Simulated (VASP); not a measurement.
All values below come from LDA (Ceperley-Alder, Perdew-Zunger), VASP's LDA PAW potentials (set 64) (plane waves; VASP).

Input for VASP

**INCAR**
```
ALGO = Normal
EDIFF = 1E-8
EDIFFG = -0.001
ENCUT = 400
IBRION = 1
ISIF = 2
ISMEAR = 1
LASPH = .True.
LCHARG = .False.
LMAXMIX = 6
LREAL = .False.
LWAVE = .False.
NELM = 100
NSW = 30
PREC = Accurate
SIGMA = 0.1
SYSTEM = Ir
```

### KPOINTS
```
Automatic mesh
0
Gamma
 15 15 15
0 0 0
```

File POSCAR:
```
Ir
1
    0.0000000000     1.8966299644     1.8966299644
    1.8966299644    -0.0000000000     1.8966299644
    1.8966299644     1.8966299644     0.0000000000
Ir
1
Direct
  0.0000000000   0.0000000000   1.0000000000
```

POTCAR, in this order: Ir (LDA.64 set). Program: vasp_std.

Output

OUTCAR:
```
 ion  position               nearest neighbor table
   1  0.000  0.000  0.000-
  LATTYP: Found a face centered cubic cell.
 ALAT       =     3.7932599288
 Subroutine PRICEL returns:
 Original cell was already a primitive cell.
 Subroutine GETGRP returns: Found 48 space group operations
The static configuration has the point symmetry O_h .
The dynamic configuration has the point symmetry O_h .
 Subroutine INISYM returns: Found 48 space group operations
 Subroutine IBZKPT returns following result:
 Found    120 irreducible k-points:

 Following reciprocal coordinates:
            Coordinates               Weight
  0.000000  0.000000  0.000000      1.000000
  0.066667  0.000000  0.000000      8.000000
  0.133333  0.000000  0.000000      8.000000
  0.200000  0.000000  0.000000      8.000000
  0.266667  0.000000  0.000000      8.000000
  0.333333  0.000000  0.000000      8.000000
  0.400000  0.000000  0.000000      8.000000
  0.466667  0.000000  0.000000      8.000000
  0.066667  0.066667  0.000000      6.000000
  0.133333  0.066667  0.000000     24.000000
  0.200000  0.066667  0.000000     24.000000
  0.266667  0.066667  0.000000     24.000000
  0.333333  0.066667  0.000000     24.000000
  0.400000  0.066667  0.000000     24.000000
  0.466667  0.066667  0.000000     24.000000
 -0.466667  0.066667  0.000000     24.000000
 -0.400000  0.066667  0.000000     24.000000
 -0.333333  0.066667  0.000000     24.000000
 -0.266667  0.066667  0.000000     24.000000
 -0.200000  0.066667  0.000000     24.000000
 -0.133333  0.066667  0.000000     24.000000
 -0.066667  0.066667  0.000000     12.000000
  0.133333  0.133333  0.000000      6.000000
  0.200000  0.133333  0.000000     24.000000
  0.266667  0.133333  0.000000     24.000000
  0.333333  0.133333  0.000000     24.000000
  0.400000  0.133333  0.000000     24.000000
  0.466667  0.133333  0.000000     24.000000
 -0.466667  0.133333  0.000000     24.000000
 -0.400000  0.133333  0.000000     24.000000
 -0.333333  0.133333  0.000000     24.000000
 -0.266667  0.133333  0.000000     24.000000
 -0.200000  0.133333  0.000000     24.000000
 -0.133333  0.133333  0.000000     12.000000
  0.200000  0.200000  0.000000      6.000000
  0.266667  0.200000  0.000000     24.000000
  0.333333  0.200000  0.000000     24.000000
  0.400000  0.200000  0.000000     24.000000
  0.466667  0.200000  0.000000     24.000000
 -0.466667  0.200000  0.000000     24.000000
   k-points           NKPTS =    120   k-points in BZ     NKDIM =    120   number of bands    NBANDS=      8
   number of dos      NEDOS =    301   number of ions     NIONS =      1
   total plane-waves  NPLWV =   5832
   dimension x,y,z NGX =    18 NGY =   18 NGZ =   18
   dimension x,y,z NGXF=    36 NGYF=   36 NGZF=   36
   ions per type =               1
   PREC   = accura    normal or accurate (medium, high low for compatibility)
   ISTART =      0    job   : 0-new  1-cont  2-samecut
   ICHARG =      2    charge: 1-file 2-atom 10-const
   ISPIN  =      1    spin polarized calculation?
   LNONCOLLINEAR =      F non collinear calculations
   LSORBIT =      F    spin-orbit coupling
   INIWAV =      1    electr: 0-lowe 1-rand  2-diag
   ENCUT  =  400.0 eV  29.40 Ry    5.42 a.u.   4.37  4.37  4.37*2*pi/ulx,y,z
   NELM   =    100;   NELMIN=  2; NELMDL= -5     # of ELM steps
   EDIFF  = 0.1E-07   stopping-criterion for ELM
   LREAL  =      F    real-space projection
   NLSPLINE    = F    spline interpolate recip. space projectors
   LMAXMIX     =    6 max onsite mixed and CHGCAR
   VOSKOWN=      0    Vosko Wilk Nusair interpolation
...
```

File OSZICAR:
```
       N       E                     dE             d eps       ncg     rms          rms(c)
DAV:   1     0.324266245309E+02    0.32427E+02   -0.39249E+03  2072   0.827E+02
DAV:   2    -0.104072251111E+02   -0.42834E+02   -0.40340E+02  1920   0.187E+02
DAV:   3    -0.109235184861E+02   -0.51629E+00   -0.51510E+00  2912   0.274E+01
DAV:   4    -0.109261104452E+02   -0.25920E-02   -0.25912E-02  2352   0.129E+00
DAV:   5    -0.109261246319E+02   -0.14187E-04   -0.14186E-04  2960   0.654E-02    0.173E+01
DAV:   6    -0.104298812782E+02    0.49624E+00   -0.99027E-01  2192   0.139E+01    0.705E+00
DAV:   7    -0.103310903704E+02    0.98791E-01   -0.31209E-01  2544   0.720E+00    0.154E+00
DAV:   8    -0.103250419324E+02    0.60484E-02   -0.18508E-03  2104   0.680E-01    0.673E-01
DAV:   9    -0.103232763739E+02    0.17656E-02   -0.12574E-03  2512   0.620E-01    0.366E-02
DAV:  10    -0.103232719679E+02    0.44060E-05   -0.74372E-06  2744   0.348E-02    0.732E-03
DAV:  11    -0.103232721318E+02   -0.16391E-06   -0.34704E-07  2600   0.482E-03    0.677E-04
DAV:  12    -0.103232721251E+02    0.67913E-08   -0.63332E-09  2072   0.948E-04
   1 F= -.10323272E+02 E0= -.10323167E+02  d E =-.103233E+02
```

File OUTCAR:
```
------------------------ aborting loop because EDIFF is reached ----------------------------------------
  FORCE on cell =-STRESS in cart. coord.  units (eV):
  Direction    XX          YY          ZZ          XY          YZ          ZX
  --------------------------------------------------------------------------------------
  Total        0.7319503      0.7319503      0.7319503     -0.0000000      0.0000000      0.0000000
  in kB       85.9437664     85.9437664     85.9437664     -0.0000000      0.0000000      0.0000000
  external PRESSURE =      85.9437664 kB  Pullay stress =       0.0000000 kB
  volume of cell :       13.65
      direct lattice vectors                 reciprocal lattice vectors
     0.000000000  1.896629964  1.896629964    -0.263625488  0.263625488  0.263625488
     1.896629964  0.000000000  1.896629964     0.263625488 -0.263625488  0.263625488
     1.896629964  1.896629964  0.000000000     0.263625488  0.263625488 -0.263625488
 POSITION                                       TOTAL-FORCE (eV/Angst)
 -----------------------------------------------------------------------------------
      0.00000      0.00000      0.00000         0.000000     -0.000000      0.000000
 -----------------------------------------------------------------------------------
    total drift:                                0.000000     -0.000000      0.000000
  FREE ENERGIE OF THE ION-ELECTRON SYSTEM (eV)
  ---------------------------------------------------
  free  energy   TOTEN  =       -10.3232721251 eV

  energy  without entropy=      -10.3229570817  energy(sigma->0) =      -10.32316711

 reached required accuracy - stopping structural energy minimisation
```
(Selected blocks of OUTCAR.)

The compound is Ir in the fcc structure. This cell is one point of a volume scan, at 0.98 of the reference volume. The start is the result of an earlier pass.
